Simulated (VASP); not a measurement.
VASP input:

**POSCAR**
```
PbTiO3
1
    4.0331230000     0.0000000000     0.0000000000
    0.0000000000     4.0331230000     0.0000000000
    0.0000000000     0.0000000000     4.0331230000
Ti Pb O
1 1 3
Direct
  0.5000000000   0.5000000000   0.5000000000
  0.0000000000   0.0000000000   0.0000000000
  0.5000000000   0.0000000000   0.5000000000
  0.0000000000   0.5000000000   0.5000000000
  0.5000000000   0.5000000000   0.0000000000
```

File KPOINTS:
```
Automatic mesh
0
Gamma
8 8 8
0 0 0
```

### INCAR
```
# general
SYSTEM   =  PbTiO3
PREC     =  Accurate
ENCUT    =  400   # plane-wave cut-off (eV)
LREAL    =  .False.   # projection in real space or not
LASPH    =  .True.

# electronic loop
EDIFF    =  1E-6   # SCF stop (eV)
NELM     =  100   # most electronic steps
ALGO     =  Normal
LMAXMIX  =  4   # l cut-off of mixed one-centre charges

# smearing
ISMEAR   =  -1   # Fermi-Dirac
SIGMA    =  0.01

# ions
ISIF     =  2

# output
LWAVE    =  .False.
LCHARG   =  .False.
```

POTCAR, in this order: Ti_sv Pb_d O (LDA.64 set). Program: vasp_std.

### Question
Write an equivalent input for the unnamed code.

### Answer
One equivalent input (not run):
Unnamed-code input:
```yaml
crystal:
  lattice:
    - [4.0331230, 0.0000000, 0.0000000]
    - [0.0000000, 4.0331230, 0.0000000]
    - [0.0000000, 0.0000000, 4.0331230]
  atoms:
    - { symbol: Ti, position: [0.5000000, 0.5000000, 0.5000000] }
    - { symbol: Pb, position: [0.0000000, 0.0000000, 0.0000000] }
    - { symbol: O, position: [0.5000000, 0.0000000, 0.5000000] }
    - { symbol: O, position: [0.0000000, 0.5000000, 0.5000000] }
    - { symbol: O, position: [0.5000000, 0.5000000, 0.0000000] }
kpoints:
  mp_grid: { grid: [8, 8, 8] }
hamiltonian:
  xc: lda
  pseudopotentials: { kind: paw }
scf:
  occupations: { method: fermi_dirac, width: 0.01 }
  max_iter: 100
output: { forces: true, stress: true, eigenvalues: true }
```
What does not carry over: each code has its own PAW files, so the cut-off isn't converted (ENCUT is set for VASP's; basis.ecutwfc is left out, and the unnamed code then takes the one that its files recommend); the unnamed code stops its SCF on the density residual and VASP on the energy change (EDIFF); the unnamed code's lda is the Perdew-Wang form, while the LDA potentials of VASP carry Perdew-Zunger's.

The structure is a typed PbTiO3 crystal. The cell was not relaxed at this level. The run is one of a series of settings (GGA removed, POTCAR Ti_sv Pb_d O (LDA.64 set) against the base run), some of them coarse on purpose.
